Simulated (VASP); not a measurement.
OSZICAR of a VASP run on NbC:

OSZICAR:
```
...
DAV:  19    -0.121068345737E+03   -0.14355E-03   -0.44354E-05  1812   0.356E-02    0.741E-03
DAV:  20    -0.121068455665E+03   -0.10993E-03   -0.22149E-05  1572   0.182E-02    0.547E-03
DAV:  21    -0.121068508080E+03   -0.52415E-04   -0.99841E-06  1508   0.129E-02    0.455E-03
DAV:  22    -0.121068518099E+03   -0.10019E-04   -0.25889E-06  1396   0.998E-03    0.301E-03
DAV:  23    -0.121068539677E+03   -0.21578E-04   -0.37118E-06  1428   0.858E-03    0.274E-03
DAV:  24    -0.121068557687E+03   -0.18010E-04   -0.42659E-06  1412   0.659E-03    0.272E-03
DAV:  25    -0.121068566537E+03   -0.88501E-05   -0.83190E-07  1228   0.596E-03
   1 F= -.12106857E+03 E0= -.12107038E+03  d E =-.121069E+03
       N       E                     dE             d eps       ncg     rms          rms(c)
DAV:   1    -0.120334146885E+03    0.73441E+00   -0.16888E+02  2050   0.758E+01    0.368E+00
DAV:   2    -0.121676989746E+03   -0.13428E+01   -0.14986E+01  2354   0.193E+01    0.204E+00
DAV:   3    -0.121713645847E+03   -0.36656E-01   -0.30298E+00  2692   0.841E+00    0.173E+00
DAV:   4    -0.121557954228E+03    0.15569E+00   -0.92114E-01  2820   0.529E+00    0.886E-01
DAV:   5    -0.121555690678E+03    0.22636E-02   -0.14682E-01  2575   0.183E+00    0.497E-01
DAV:   6    -0.121553754251E+03    0.19364E-02   -0.48734E-02  2884   0.128E+00    0.231E-01
DAV:   7    -0.121553395203E+03    0.35905E-03   -0.13317E-02  3084   0.629E-01    0.100E-01
DAV:   8    -0.121553481045E+03   -0.85842E-04   -0.12436E-03  2748   0.200E-01    0.566E-02
DAV:   9    -0.121553513021E+03   -0.31976E-04   -0.29074E-04  2532   0.101E-01    0.197E-02
DAV:  10    -0.121553534417E+03   -0.21396E-04   -0.69847E-05  2260   0.495E-02    0.794E-03
DAV:  11    -0.121553546827E+03   -0.12411E-04   -0.12774E-05  1452   0.218E-02    0.522E-03
DAV:  12    -0.121553554548E+03   -0.77204E-05   -0.35491E-06  1340   0.125E-02
   2 F= -.12155355E+03 E0= -.12155165E+03  d E =-.484988E+00
       N       E                     dE             d eps       ncg     rms          rms(c)
DAV:   1    -0.121552042503E+03    0.15043E-02   -0.96086E-01  2042   0.553E+00    0.217E-01
DAV:   2    -0.121561601195E+03   -0.95587E-02   -0.99255E-02  2444   0.153E+00    0.286E-01
DAV:   3    -0.121557498735E+03    0.41025E-02   -0.30611E-02  2500   0.984E-01    0.122E-01
DAV:   4    -0.121557419750E+03    0.78985E-04   -0.38876E-03  2711   0.304E-01    0.765E-02
DAV:   5    -0.121557395548E+03    0.24202E-04   -0.12142E-03  2660   0.198E-01    0.460E-02
DAV:   6    -0.121557364879E+03    0.30669E-04   -0.27799E-04  2644   0.108E-01    0.105E-02
DAV:   7    -0.121557367486E+03   -0.26069E-05   -0.29162E-05  1820   0.281E-02
   3 F= -.12155737E+03 E0= -.12155566E+03  d E =-.488801E+00
       N       E                     dE             d eps       ncg     rms          rms(c)
DAV:   1    -0.121542859322E+03    0.14506E-01   -0.53693E+00  1950   0.135E+01    0.374E-01
DAV:   2    -0.121574313099E+03   -0.31454E-01   -0.34101E-01  2253   0.329E+00    0.196E-01
DAV:   3    -0.121575482981E+03   -0.11699E-02   -0.18289E-02  2892   0.678E-01    0.171E-01
DAV:   4    -0.121575221193E+03    0.26179E-03   -0.58806E-03  2796   0.404E-01    0.142E-01
DAV:   5    -0.121574927959E+03    0.29323E-03   -0.24957E-03  2484   0.283E-01    0.535E-02
DAV:   6    -0.121574952115E+03   -0.24156E-04   -0.83336E-04  2652   0.166E-01    0.301E-02
DAV:   7    -0.121574927957E+03    0.24158E-04   -0.21311E-04  2588   0.966E-02    0.129E-02
DAV:   8    -0.121574926809E+03    0.11476E-05   -0.38093E-05  1964   0.392E-02
   4 F= -.12157493E+03 E0= -.12157305E+03  d E =-.175593E-01
       N       E                     dE             d eps       ncg     rms          rms(c)
DAV:   1    -0.121570746681E+03    0.41813E-02   -0.10598E+00  1936   0.600E+00    0.159E-01
DAV:   2    -0.121576941382E+03   -0.61947E-02   -0.67046E-02  2322   0.146E+00    0.881E-02
DAV:   3    -0.121577196998E+03   -0.25562E-03   -0.38946E-03  2855   0.307E-01    0.774E-02
DAV:   4    -0.121577114218E+03    0.82780E-04   -0.13632E-03  2716   0.191E-01    0.620E-02
DAV:   5    -0.121577066941E+03    0.47278E-04   -0.47898E-04  2442   0.130E-01    0.189E-02
DAV:   6    -0.121577070532E+03   -0.35914E-05   -0.10195E-04  2420   0.604E-02    0.111E-02
DAV:   7    -0.121577068816E+03    0.17167E-05   -0.27451E-05  1532   0.377E-02
   5 F= -.12157707E+03 E0= -.12157532E+03  d E =-.197013E-01
       N       E                     dE             d eps       ncg     rms          rms(c)
DAV:   1    -0.121577052447E+03    0.18086E-04   -0.52897E-03  2033   0.424E-01    0.111E-02
DAV:   2    -0.121577084372E+03   -0.31926E-04   -0.34116E-04  2324   0.104E-01    0.706E-03
DAV:   3    -0.121577086149E+03   -0.17762E-05   -0.20738E-05  1463   0.247E-02    0.616E-03
DAV:   4    -0.121577085529E+03    0.61985E-06   -0.92428E-06  1156   0.204E-02
   6 F= -.12157709E+03 E0= -.12157535E+03  d E =-.197180E-01
       N       E                     dE             d eps       ncg     rms          rms(c)
DAV:   1    -0.121576349177E+03    0.73697E-03   -0.34570E-01  2053   0.339E+00    0.107E-01
DAV:   2    -0.121578474285E+03   -0.21251E-02   -0.23177E-02  2472   0.790E-01    0.811E-02
DAV:   3    -0.121578480117E+03   -0.58317E-05   -0.34111E-03  2879   0.308E-01    0.731E-02
DAV:   4    -0.121578324873E+03    0.15524E-03   -0.13048E-03  2524   0.183E-01    0.407E-02
DAV:   5    -0.121578334829E+03   -0.99559E-05   -0.23621E-04  2519   0.865E-02    0.252E-02
DAV:   6    -0.121578325889E+03    0.89395E-05   -0.99697E-05  2148   0.637E-02
   7 F= -.12157833E+03 E0= -.12157666E+03  d E =-.124036E-02
       N       E                     dE             d eps       ncg     rms          rms(c)
DAV:   1    -0.121576631780E+03    0.17030E-02   -0.36287E-01  2040   0.348E+00    0.111E-01
DAV:   2    -0.121578841250E+03   -0.22095E-02   -0.24186E-02  2457   0.809E-01    0.812E-02
DAV:   3    -0.121578876801E+03   -0.35552E-04   -0.33325E-03  2863   0.304E-01    0.747E-02
DAV:   4    -0.121578713779E+03    0.16302E-03   -0.14595E-03  2548   0.192E-01    0.420E-02
DAV:   5    -0.121578722657E+03   -0.88781E-05   -0.26872E-04  2548   0.900E-02    0.260E-02
DAV:   6    -0.121578713732E+03    0.89245E-05   -0.10600E-04  2164   0.649E-02    0.850E-03
DAV:   7    -0.121578715378E+03   -0.16459E-05   -0.12851E-05  1250   0.236E-02
   8 F= -.12157872E+03 E0= -.12157714E+03  d E =-.162985E-02
       N       E                     dE             d eps       ncg     rms          rms(c)
DAV:   1    -0.121579114469E+03   -0.40074E-03   -0.11064E-01  1955   0.181E+00    0.532E-02
DAV:   2    -0.121579532327E+03   -0.41786E-03   -0.48761E-03  2372   0.430E-01    0.565E-02
DAV:   3    -0.121579486270E+03    0.46057E-04   -0.16691E-03  2831   0.211E-01    0.379E-02
DAV:   4    -0.121579445027E+03    0.41242E-04   -0.22359E-04  2229   0.759E-02    0.240E-02
DAV:   5    -0.121579445796E+03   -0.76814E-06   -0.39976E-05  1836   0.420E-02
   9 F= -.12157945E+03 E0= -.12157793E+03  d E =-.730417E-03
       N       E                     dE             d eps       ncg     rms          rms(c)
DAV:   1    -0.121577706540E+03    0.17385E-02   -0.99406E-01  1958   0.542E+00    0.162E-01
DAV:   2    -0.121581467111E+03   -0.37606E-02   -0.44061E-02  2375   0.128E+00    0.168E-01
DAV:   3    -0.121581053924E+03    0.41319E-03   -0.15048E-02  2836   0.641E-01    0.114E-01
DAV:   4    -0.121580685290E+03    0.36863E-03   -0.21824E-03  3098   0.232E-01    0.736E-02
DAV:   5    -0.121580671171E+03    0.14119E-04   -0.30756E-04  2367   0.118E-01    0.194E-02
DAV:   6    -0.121580677236E+03   -0.60651E-05   -0.77885E-05  2303   0.513E-02
  10 F= -.12158068E+03 E0= -.12157937E+03  d E =-.196186E-02
       N       E                     dE             d eps       ncg     rms          rms(c)
DAV:   1    -0.121580516969E+03    0.15420E-03   -0.80126E-02  1955   0.154E+00    0.453E-02
DAV:   2    -0.121580823260E+03   -0.30629E-03   -0.35636E-03  2348   0.368E-01    0.486E-02
DAV:   3    -0.121580788675E+03    0.34585E-04   -0.12615E-03  2828   0.181E-01    0.327E-02
DAV:   4    -0.121580759664E+03    0.29011E-04   -0.16100E-04  2021   0.646E-02    0.207E-02
DAV:   5    -0.121580760819E+03   -0.11556E-05   -0.30017E-05  1692   0.357E-02
  11 F= -.12158076E+03 E0= -.12157952E+03  d E =-.204544E-02
       N       E                     dE             d eps       ncg     rms          rms(c)
DAV:   1    -0.121580817903E+03   -0.58239E-04   -0.12251E-01  1886   0.198E+00    0.546E-02
DAV:   2    -0.121581433629E+03   -0.61573E-03   -0.69414E-03  2164   0.488E-01    0.542E-02
DAV:   3    -0.121581397156E+03    0.36473E-04   -0.21954E-03  2796   0.234E-01    0.374E-02
DAV:   4    -0.121581346919E+03    0.50237E-04   -0.27360E-04  2554   0.869E-02    0.207E-02
DAV:   5    -0.121581348561E+03   -0.16419E-05   -0.55111E-05  1924   0.467E-02
  12 F= -.12158135E+03 E0= -.12158010E+03  d E =-.587741E-03
       N       E                     dE             d eps       ncg     rms          rms(c)
DAV:   1    -0.121579970084E+03    0.13768E-02   -0.40374E-01  1886   0.359E+00    0.101E-01
DAV:   2    -0.121581990809E+03   -0.20207E-02   -0.22902E-02  2154   0.885E-01    0.978E-02
DAV:   3    -0.121581885170E+03    0.10564E-03   -0.73815E-03  2796   0.432E-01    0.686E-02
DAV:   4    -0.121581708881E+03    0.17629E-03   -0.96025E-04  2970   0.163E-01    0.366E-02
DAV:   5    -0.121581712685E+03   -0.38042E-05   -0.17284E-04  2388   0.796E-02    0.196E-02
DAV:   6    -0.121581707036E+03    0.56495E-05   -0.82830E-05  1988   0.565E-02
  13 F= -.12158171E+03 E0= -.12158040E+03  d E =-.946216E-03
```

### Question
Which electronic solver shows in the log?

### Answer
It is blocked Davidson (ALGO = Normal, or the opening steps of other solvers). The INCAR had ALGO = Normal.

### Question
Can the final energy be trusted as converged?

### Answer
The run converged. It stopped with EDIFF = 1E-5, NELM = 100, NSW = 50 and EDIFFG = -0.03 after 13 ionic steps (PBE GGA, plane waves, VASP's PBE PAW potentials (set 64)).

The cell is a thin slab with vacuum, built from NbC (rock salt): (100) face.
